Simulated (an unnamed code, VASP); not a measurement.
# Ir (Ir wire along [110], 17 atoms a period) in two plane-wave programs, part 2 of 2

Wanted: the spread between two codes on one cell, functional and k mesh. Of the first pair: The structure shown is the start of the unnamed-code relaxation below; VASP solves that cell, so the two are compared at the walk's first step.

VASP 6.6.1 and the unnamed code.

So far: The starting structure; the unnamed code: relaxation, PBE.

### Step 3. VASP: single point, PBE, start cell, pair 1

Level of this step: PBE; plane waves and PAW (Ir) (VASP).

The same cell, functional, mesh and smearing now go to VASP, with its own data sets.

Lines of VASP's logs that name or quote its potential files are left out.

File INCAR:

```
SYSTEM = Ir
PREC = Accurate
ENCUT = 400
EDIFF = 1E-06
NELM = 120
ISMEAR = -1
SIGMA = 0.05
LREAL = .FALSE.
ALGO = Normal
GGA = PE
NBANDS = 94
LASPH = .TRUE.
LORBIT = 11
LWAVE = .FALSE.
LCHARG = .FALSE.
ISIF = 2
GGA_COMPAT = .FALSE.
KPAR = 4
```

File POSCAR:

```
Ir
1.0
   14.5400000000      0.0000000000      0.0000000000
    0.0000000000     15.0100000000      0.0000000000
    0.0000000000      0.0000000000      2.7365030000
Ir
17
Direct
    0.2338376891      0.3176716855      0.0000000000
    0.2338376891      0.4999836775      0.0000000000
    0.5000000000      0.3176716855      0.0000000000
    0.5000000000      0.4999836775      0.0000000000
    0.7661623109      0.3176716855      0.0000000000
    0.7661623109      0.4999836775      0.0000000000
    0.3669188446      0.2265156562      0.5000000000
    0.3669188446      0.4088276815      0.5000000000
    0.3669188446      0.5911396736      0.5000000000
    0.3669188446      0.7734516989      0.5000000000
    0.6330811554      0.2265156562      0.5000000000
    0.6330811554      0.4088276815      0.5000000000
    0.6330811554      0.5911396736      0.5000000000
    0.6330811554      0.7734516989      0.5000000000
    0.2338376891      0.6822956696      0.0000000000
    0.5000000000      0.6822956696      0.0000000000
    0.7661623109      0.6822956696      0.0000000000
```

File KPOINTS:

```
Automatic mesh
0
Gamma
1 1 30
0 0 0
```

PAW data sets: Ir (PBE family, release 64).

The run is started by

```bash
$ mpirun -np 4 vasp_std
```

Numbers of over 12 decimals in the logs are rounded to 6 here.

The program printed:

```text
[banner, memory and clock lines left out]
running    4 mpi-ranks, on    1 nodes
 distrk:  each k-point on    1 cores,    4 groups
 distr:  one band on    1 cores,    1 groups

 POSCAR found type information on POSCAR Ir
 POSCAR found :  1 types and      17 ions
|                                                                             |
|               ----> ADVICE to this user running VASP <----                  |
|                                                                             |
|     You have a (more or less) 'large supercell' and for larger cells it     |
|     might be more efficient to use real-space projection operators.         |
|     Therefore, try LREAL= Auto in the INCAR file.                           |
|     Mind: For very accurate calculation, you might also keep the            |
|     reciprocal projection scheme (i.e. LREAL=.FALSE.).                      |
|                                                                             |

 LDA part: xc-table for (Slater+PW92), standard interpolation
 POSCAR, INCAR and KPOINTS ok, starting setup
 FFT: planning ... GRIDC
 FFT: planning ... GRID_SOFT
 FFT: planning ... GRID
 WAVECAR not read
 entering main loop
       N       E                     dE             d eps       ncg     rms          rms(c)
DAV:   1     0.124548674760E+04    0.12455E+04   -0.54123E+04  3048   0.115E+03
DAV:   2    -0.546514325819E+01   -0.12510E+04   -0.11723E+04  3094   0.399E+02
DAV:   3    -0.130577888501E+03   -0.12511E+03   -0.11393E+03  4088   0.108E+02
DAV:   4    -0.140735432142E+03   -0.10158E+02   -0.94290E+01  4448   0.290E+01
DAV:   5    -0.141262795348E+03   -0.52736E+00   -0.50521E+00  4420   0.514E+00    0.457E+01
DAV:   6    -0.135223534072E+03    0.60393E+01   -0.27159E+01  4576   0.276E+01    0.280E+01
DAV:   7    -0.158571564588E+03   -0.23348E+02   -0.10401E+02  5576   0.674E+01    0.426E+01
DAV:   8    -0.133133128331E+03    0.25438E+02   -0.43628E+01  5814   0.449E+01    0.106E+01
DAV:   9    -0.134694771521E+03   -0.15616E+01   -0.17480E+01  5274   0.256E+01    0.161E+01
DAV:  10    -0.132628310273E+03    0.20665E+01   -0.92551E+00  5274   0.172E+01    0.616E+00
DAV:  11    -0.132274362397E+03    0.35395E+00   -0.15760E+00  5258   0.806E+00    0.289E+00
DAV:  12    -0.132309569189E+03   -0.35207E-01   -0.49026E-01  5160   0.444E+00    0.287E+00
DAV:  13    -0.132243506633E+03    0.66063E-01   -0.20718E-01  5344   0.317E+00    0.167E+00
DAV:  14    -0.132240175109E+03    0.33315E-02   -0.72810E-02  5040   0.185E+00    0.106E+00
[...]
DAV:  20    -0.132230101514E+03    0.71159E-07   -0.17179E-05  4450   0.181E-02    0.116E-02
DAV:  21    -0.132230108652E+03   -0.71378E-05   -0.95817E-06  3496   0.126E-02    0.999E-03
DAV:  22    -0.132230116824E+03   -0.81716E-05   -0.22575E-06  2336   0.600E-03    0.579E-03
DAV:  23    -0.132230129257E+03   -0.12434E-04   -0.31270E-06  2576   0.653E-03    0.557E-03
DAV:  24    -0.132230134427E+03   -0.51694E-05   -0.79953E-07  1956   0.515E-03    0.243E-03
DAV:  25    -0.132230137490E+03   -0.30627E-05   -0.44109E-07  1894   0.184E-03    0.227E-03
DAV:  26    -0.132230139577E+03   -0.20877E-05   -0.39226E-07  1916   0.222E-03    0.225E-03
DAV:  27    -0.132230140146E+03   -0.56888E-06   -0.15476E-07  1744   0.115E-03
   1 F= -.13223014E+03 E0= -.13213445E+03  d E =-.191379E+00
```

Parts of OUTCAR (step 3):

```text
ion  position               nearest neighbor table
   1  0.234  0.318  0.000-   2 2.74   8 2.74   8 2.74   7 2.74   7 2.74
   2  0.234  0.500  0.000-   1 2.74  15 2.74   8 2.74   8 2.74   9 2.74   9 2.74
   3  0.500  0.318  0.000-   4 2.74   8 2.74  12 2.74   8 2.74  12 2.74   7 2.74  11 2.74  11 2.74
                             7 2.74
   4  0.500  0.500  0.000-   3 2.74  16 2.74  12 2.74   8 2.74   8 2.74  12 2.74  13 2.74   9 2.74
                             9 2.74  13 2.74
   5  0.766  0.318  0.000-   6 2.74  12 2.74  12 2.74  11 2.74  11 2.74
   6  0.766  0.500  0.000-   5 2.74  17 2.74  12 2.74  12 2.74  13 2.74  13 2.74
   7  0.367  0.227  0.500-   3 2.74   3 2.74   1 2.74   1 2.74   8 2.74
   8  0.367  0.409  0.500-   9 2.74   4 2.74   3 2.74   3 2.74   4 2.74   1 2.74   2 2.74   2 2.74
                             1 2.74   7 2.74
   9  0.367  0.591  0.500-   8 2.74  16 2.74  16 2.74   4 2.74   4 2.74  15 2.74  15 2.74   2 2.74
                             2 2.74  10 2.74
  10  0.367  0.773  0.500-  16 2.74  16 2.74  15 2.74  15 2.74   9 2.74
  11  0.633  0.227  0.500-   3 2.74   3 2.74   5 2.74   5 2.74  12 2.74
  12  0.633  0.409  0.500-  13 2.74   4 2.74   3 2.74   3 2.74   4 2.74   6 2.74   5 2.74   5 2.74
                             6 2.74  11 2.74
  13  0.633  0.591  0.500-  12 2.74  16 2.74  16 2.74   4 2.74   4 2.74  17 2.74  17 2.74   6 2.74
                             6 2.74  14 2.74
  14  0.633  0.773  0.500-  16 2.74  16 2.74  17 2.74  17 2.74  13 2.74
  15  0.234  0.682  0.000-   2 2.74   9 2.74   9 2.74  10 2.74  10 2.74
  16  0.500  0.682  0.000-   4 2.74   9 2.74  13 2.74   9 2.74  13 2.74  10 2.74  10 2.74  14 2.74
                            14 2.74
  17  0.766  0.682  0.000-   6 2.74  13 2.74  13 2.74  14 2.74  14 2.74

  LATTYP: Found a simple orthorhombic cell.
 ALAT       =     2.7365030000
 B/A-ratio  =     5.3133506523
 C/A-ratio  =     5.4851027022

 Subroutine GETGRP returns: Found  8 space group operations
 (whereof  4 operations were pure point group operations)

The static configuration has the point symmetry C_2v.
 The point group associated with its full space group is D_2h.

 Found     16 irreducible k-points:

   k-points           NKPTS =     16   k-points in BZ     NKDIM =     16   number of bands    NBANDS=     94

   dimension x,y,z NGX =    96 NGY =   98 NGZ =   18
   dimension x,y,z NGXF=   192 NGYF=  196 NGZF=   36

   ENCUT  =  400.0 eV  29.40 Ry    5.42 a.u.  23.71 24.48  4.46*2*pi/ulx,y,z

   NELECT =     153.0000    total number of electrons

 k-points in reciprocal lattice and weights: Automatic mesh
   0.00000000  0.00000000  0.00000000       0.033
   0.00000000  0.00000000  0.03333333       0.067
   0.00000000  0.00000000  0.06666667       0.067
   0.00000000  0.00000000  0.10000000       0.067
   0.00000000  0.00000000  0.13333333       0.067
   0.00000000  0.00000000  0.16666667       0.067
   0.00000000  0.00000000  0.20000000       0.067
   0.00000000  0.00000000  0.23333333       0.067
   0.00000000  0.00000000  0.26666667       0.067
[...]
0.00000000  0.00000000  0.46666667       0.067
   0.00000000  0.00000000  0.50000000       0.033

 average (electrostatic) potential at core
       1 -57.2605       2 -57.3369       3 -58.0245       4 -58.1975       5 -57.2605
       6 -57.3369       7 -57.2532       8 -58.1443       9 -58.1443      10 -57.2532
      11 -57.2532      12 -58.1443      13 -58.1443      14 -57.2532      15 -57.2605
      16 -58.0245      17 -57.2605

 E-fermi :   0.9491

 k-point     1 :       0.0000    0.0000    0.0000
  band No.  band energies     occupation
    ...
     75       0.5989      1.99819
     76       0.6001      1.99814
     77       0.7031      1.98549
     78       0.7831      1.93019
     79       0.9935      0.58275
     80       1.0889      0.11502
     81       1.1557      0.03159
     82       1.2188      0.00904
     83       1.2970      0.00190
     84       1.3185      0.00123
    ...

 k-point     2 :       0.0000    0.0000    0.0333
  band No.  band energies     occupation
    ...
     75       0.6220      1.99712
     76       0.6282      1.99674
     77       0.6509      1.99487
     78       0.7599      1.95552
     79       0.9942      0.57672
     80       1.0263      0.35172
     81       1.1358      0.04670
     82       1.2272      0.00765
     83       1.3523      0.00063
     84       1.3993      0.00025
    ...

 k-point     3 :       0.0000    0.0000    0.0667
  band No.  band energies     occupation
    ...
     75       0.5462      1.99937
     76       0.7120      1.98270
     77       0.7310      1.97478
     78       0.7551      1.95949
     79       0.8102      1.88288
     80       1.0139      0.42959
     81       1.0775      0.14247
     82       1.1117      0.07445
     83       1.2509      0.00477
     84       1.3275      0.00103
    ...

  Total      -20.9810378    -27.0351171    -34.0440741      0.0000000      0.0000000      0.0000000
  in kB      -56.2854991    -72.5266820    -91.3295005      0.0000000      0.0000000      0.0000000
  external PRESSURE =     -73.3805605 kB  Pullay stress =       0.0000000 kB

  energy-cutoff  :      400.00
  volume of cell :      597.23
      direct lattice vectors                 reciprocal lattice vectors
    14.540000000  0.000000000  0.000000000     0.068775791  0.000000000  0.000000000
     0.000000000 15.010000000  0.000000000     0.000000000  0.066622252  0.000000000
     0.000000000  0.000000000  2.736503000     0.000000000  0.000000000  0.365429894

 POSITION                                       TOTAL-FORCE (eV/Angst)
 -----------------------------------------------------------------------------------
      3.40000      4.76825      0.00000         1.386672      0.183683     -0.000000
      3.40000      7.50475      0.00000         0.817309     -0.000000      0.000000
      7.27000      4.76825      0.00000        -0.000000     -0.787033     -0.000000
      7.27000      7.50475      0.00000        -0.000000     -0.000000     -0.000000
     11.14000      4.76825      0.00000        -1.386672      0.183683     -0.000000
     11.14000      7.50475      0.00000        -0.817309     -0.000000     -0.000000
      5.33500      3.40000      1.36825        -0.386163      1.768269     -0.000000
      5.33500      6.13650      1.36825        -0.507546     -0.045536     -0.000000
      5.33500      8.87301      1.36825        -0.507546      0.045536     -0.000000
      5.33500     11.60951      1.36825        -0.386163     -1.768269     -0.000000
      9.20500      3.40000      1.36825         0.386163      1.768269     -0.000000
      9.20500      6.13650      1.36825         0.507546     -0.045536     -0.000000
      9.20500      8.87301      1.36825         0.507546      0.045536     -0.000000
      9.20500     11.60951      1.36825         0.386163     -1.768269     -0.000000
      3.40000     10.24126      0.00000         1.386672     -0.183683     -0.000000
      7.27000     10.24126      0.00000        -0.000000      0.787033     -0.000000
     11.14000     10.24126      0.00000        -1.386672     -0.183683     -0.000000
 -----------------------------------------------------------------------------------
    total drift:                                0.000000      0.000005     -0.000000

  FREE ENERGIE OF THE ION-ELECTRON SYSTEM (eV)
  ---------------------------------------------------
  free  energy   TOTEN  =      -132.2301401461 eV

  energy  without entropy=     -132.0387612361  energy(sigma->0) =     -132.13445069

 total charge
# of ion       s       p       d       tot
------------------------------------------
    1        0.632   0.411   6.889   7.932
    2        0.630   0.468   6.911   8.009
    3        0.655   0.661   6.883   8.199
    4        0.659   0.707   6.924   8.291
    5        0.632   0.411   6.889   7.932
    6        0.630   0.468   6.911   8.009
    7        0.626   0.412   6.903   7.942
    8        0.653   0.686   6.909   8.248
    9        0.653   0.686   6.909   8.248
   10        0.626   0.412   6.903   7.942
   11        0.626   0.412   6.903   7.942
   12        0.653   0.686   6.909   8.248
   13        0.653   0.686   6.909   8.248
   14        0.626   0.412   6.903   7.942
   15        0.632   0.411   6.889   7.932
   16        0.655   0.661   6.883   8.199
   17        0.632   0.411   6.889   7.932
--------------------------------------------------
tot         10.873   9.006 117.313 137.192

[... 3 further parts left out ...]
```

This run has no spin polarisation. Its electron count is odd, so without a moment it is a metal by construction.

### Step 4. Differences

Known differences besides the potentials themselves: the data sets hold 289 valence electrons in the unnamed code (on its PAW soft_1 files) and 153 in VASP; the cutoff is 420 eV in the unnamed code and 400 eV in VASP. Total energies have different zeros and are not compared.

Forces on 9 of the 17 atoms, those with the largest forces and the largest differences (eV/Å; atoms numbered as in POSCAR):

```tsv
atom	unnamed code x, y, z	VASP x, y, z
Ir1	1.422, 0.194, 0.000	1.387, 0.184, 0.000
Ir2	0.859, 0.000, 0.000	0.817, 0.000, 0.000
Ir5	-1.422, 0.194, 0.000	-1.387, 0.184, 0.000
Ir6	-0.859, 0.000, 0.000	-0.817, 0.000, 0.000
Ir7	-0.390, 1.806, 0.000	-0.386, 1.768, 0.000
Ir10	-0.390, -1.806, 0.000	-0.386, -1.768, 0.000
Ir11	0.390, 1.806, 0.000	0.386, 1.768, 0.000
Ir14	0.390, -1.806, 0.000	0.386, -1.768, 0.000
Ir15	1.422, -0.194, 0.000	1.387, -0.184, 0.000
```

The forces differ by 18 meV/Å r.m.s., which is 2.5 % of the r.m.s. force of 0.694 eV/Å (both taken over all components).

### Step 5. The unnamed code: relaxation, PBE

This run makes the geometry at which the two programs are then compared. The cell compared in this pair holds 580.98 Å³, against 597.23 Å³ for the pair before.

The structure compared here is the end of the unnamed-code relaxation.

This is the run of step 2 again, met here at its other cell.

### Step 6. VASP: single point, PBE, cell relaxed in part, pair 2

The same cell, functional, mesh and smearing now go to VASP, with its own data sets.

INCAR: that of step 3 with these lines changed.

```diff
@@ -2,3 +2,3 @@
 PREC = Accurate
-ENCUT = 400
+ENCUT = 500
 EDIFF = 1E-06
```

File POSCAR:

```
Ir
1.0
   14.5400000000      0.0000000000      0.0000000000
    0.0000000000     15.0100000000      0.0000000000
    0.0000000000      0.0000000000      2.6620565817
Ir
17
Direct
    0.2369263272      0.3219538692      0.0000000000
    0.2363959670      0.4999836686      0.0000000000
    0.5000000000      0.3133354436      0.0000000000
    0.5000000000      0.4999836686      0.0000000000
    0.7630736728      0.3219538692      0.0000000000
    0.7636040330      0.4999836686      0.0000000000
    0.3631518475      0.2362475915      0.5000000000
    0.3670385892      0.4115116809      0.5000000000
    0.3670385892      0.5884556563      0.5000000000
    0.3631518475      0.7637197457      0.5000000000
    0.6368481525      0.2362475915      0.5000000000
    0.6329614108      0.4115116809      0.5000000000
    0.6329614108      0.5884556563      0.5000000000
    0.6368481525      0.7637197457      0.5000000000
    0.2369263272      0.6780134680      0.0000000000
    0.5000000000      0.6866318936      0.0000000000
    0.7630736728      0.6780134680      0.0000000000
```

KPOINTS is that of step 3.

The run is started by

```bash
$ mpirun -np 4 vasp_std
```

The program printed:

```text
[banner, memory and clock lines left out]
running    4 mpi-ranks, on    1 nodes
[...]
[... a notice as in an earlier step ...]

 LDA part: xc-table for (Slater+PW92), standard interpolation
 POSCAR, INCAR and KPOINTS ok, starting setup
[...]
entering main loop
       N       E                     dE             d eps       ncg     rms          rms(c)
DAV:   1     0.149578467731E+04    0.14958E+04   -0.61040E+04  3032   0.139E+03
DAV:   2     0.185400443397E+02   -0.14772E+04   -0.13856E+04  3038   0.434E+02
DAV:   3    -0.130262514245E+03   -0.14880E+03   -0.13655E+03  4192   0.123E+02
DAV:   4    -0.141726707645E+03   -0.11464E+02   -0.10723E+02  4232   0.331E+01
[...]
DAV:  24    -0.133517213512E+03   -0.10199E-05   -0.36026E-07  1830   0.235E-03    0.158E-03
DAV:  25    -0.133517215205E+03   -0.16935E-05   -0.29914E-07  1856   0.134E-03    0.131E-03
DAV:  26    -0.133517216180E+03   -0.97474E-06   -0.18075E-07  1788   0.179E-03
   1 F= -.13351722E+03 E0= -.13343780E+03  d E =-.158842E+00
```

OUTCAR, selected parts (step 6):

```text
  Total        0.8748104      0.6921115      1.1713834      0.0000000      0.0000000      0.0000000
  in kB        2.4124711      1.9086411      3.2303328      0.0000000      0.0000000      0.0000000
  external PRESSURE =       2.5171483 kB  Pullay stress =       0.0000000 kB

 POSITION                                       TOTAL-FORCE (eV/Angst)
 -----------------------------------------------------------------------------------
      3.44491      4.83253      0.00000        -0.054158     -0.018880     -0.000000
      3.43720      7.50475      0.00000        -0.065513     -0.000000     -0.000000
      7.27000      4.70317      0.00000         0.000000     -0.014994     -0.000000
      7.27000      7.50475      0.00000         0.000000     -0.000000     -0.000000
     11.09509      4.83253      0.00000         0.054158     -0.018880      0.000000
     11.10280      7.50475      0.00000         0.065513     -0.000000     -0.000000
      5.28023      3.54608      1.33103         0.007411     -0.059640     -0.000000
      5.33674      6.17679      1.33103         0.012887     -0.008147     -0.000000
      5.33674      8.83272      1.33103         0.012887      0.008147     -0.000000
      5.28023     11.46343      1.33103         0.007411      0.059640     -0.000000
      9.25977      3.54608      1.33103        -0.007411     -0.059640     -0.000000
      9.20326      6.17679      1.33103        -0.012887     -0.008147      0.000000
      9.20326      8.83272      1.33103        -0.012887      0.008147      0.000000
      9.25977     11.46343      1.33103        -0.007411      0.059640      0.000000
[...]
-----------------------------------------------------------------------------------
    total drift:                                0.000000     -0.000002     -0.000000

  FREE ENERGIE OF THE ION-ELECTRON SYSTEM (eV)
  ---------------------------------------------------
  free  energy   TOTEN  =      -133.5172161799 eV

  energy  without entropy=     -133.3583742797  energy(sigma->0) =     -133.43779523

[... 1 part as in an earlier step ...]

[... 2 further parts left out ...]
[key lines of the parts left out:]
E-fermi :   1.1653
```

### Step 7. Differences

What differs besides the data sets and the points named for the pairs above, as far as they apply: the data sets hold 289 valence electrons in the unnamed code (on its PAW soft_1 files) and 153 in VASP; the cutoff is 420 eV in the unnamed code and 500 eV in VASP; the unnamed code's pressure holds a Pulay correction, VASP's none. Total energies have different zeros and are not compared.

The two programs side by side:

```tsv
quantity	unnamed code	VASP	difference
pressure (GPa)	-0.04	0.25	-0.29
```

Forces on 7 of the 17 atoms, those with the largest forces and the largest differences (eV/Å; atoms numbered as in POSCAR):

```tsv
atom	unnamed code x, y, z	VASP x, y, z
Ir2	-0.001, 0.000, 0.000	-0.066, 0.000, 0.000
Ir5	-0.006, -0.006, 0.000	0.054, -0.019, 0.000
Ir6	0.001, 0.000, 0.000	0.066, 0.000, 0.000
Ir7	-0.002, -0.001, 0.000	0.007, -0.060, 0.000
Ir10	-0.002, 0.001, 0.000	0.007, 0.060, 0.000
Ir11	0.002, -0.001, 0.000	-0.007, -0.060, 0.000
Ir14	0.002, 0.001, 0.000	-0.007, 0.060, 0.000
```

The forces differ by 28 meV/Å r.m.s., where the r.m.s. force is 0.002 eV/Å in the unnamed code and 0.027 eV/Å in VASP: the atoms lie near their places of rest in the unnamed code, so a percentage would say little (all taken over all components).

### Step 8. Further runs

Further runs change the set-up of one program: the unnamed code's method, potentials or start, or VASP's data sets, cutoff or form of LDA. The table gives the unnamed code less VASP for each quantity, since a change that brings one quantity closer may part another.

```tsv
run	r.m.s. force difference (meV/Å)	pressure (GPa)
as above	28	-0.29
VASP with the data sets Ir_sv_GW	3.6	1.3
```

### Step 9. Summary of results

```
r.m.s. force difference (single point, PBE, start cell, pair 1)           : 2.5 % of the r.m.s. force
r.m.s. force difference (single point, PBE, cell relaxed in part, pair 2) : 28 meV/Å
```

The r.m.s. force difference is 28 meV/Å (single point, PBE, cell relaxed in part, pair 2), beyond the 12 meV/Å picked in this series as the mark of a large difference. The data sets hold unlike numbers of valence electrons (289 in the unnamed code and 153 in VASP), so part of the differences may come from the potentials. Single point, PBE, cell relaxed in part, pair 2, VASP with the data sets Ir_sv_GW: r.m.s. force difference goes from 28 to 3.6 meV/Å; the difference in pressure goes from -0.29 to 1.3 GPa. How closely two codes agree says nothing of how well the functional describes the real material.

[Lines on the potential files, build, host, timing and source positions are cut from VASP's logs without a mark.]

[Logs are printed without paths, hosts, clocks, repeated set-up lines and the standing remarks that a program may print on its own settings, such as how far it seeks lower states.]

[Hosts, paths, dates, database ids (printed as entryN), source tags and the programs' standing remarks are cut or masked in the printed files.]

[VASP runs that did not converge can be left out without a line of their own.]
